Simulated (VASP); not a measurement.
Input:

```xyz
3
Lattice="0.0000 3.3714 3.3209 3.3714 0.0000 3.3209 3.3714 3.3714 0.0000" Properties=species:S:1:pos:R:3 pbc="T T T"
Mg     1.6857     1.6857     1.6604
Mg     5.0571     5.0571     4.9813
Sn     6.7429     3.3714     3.3209
```

Method: PBEsol GGA, VASP's PBE PAW potentials (set 64) (plane waves; VASP). Settings: 480 eV cut-off, 8×8×8 Γ-centred mesh, first-order Methfessel-Paxton smearing of 0.10 eV, potentials Mg Sn_d.

Q: Give the stress tensor in GPa (positive for a compressed cell).

A: 
```
0.37  0.00  0.00
0.00  0.37  0.00
0.00  0.00  1.15
```
The pressure is its mean diagonal, 0.63 GPa.

The compound is Mg2Sn in the antifluorite structure. This cell was strained or had an atom moved on purpose.
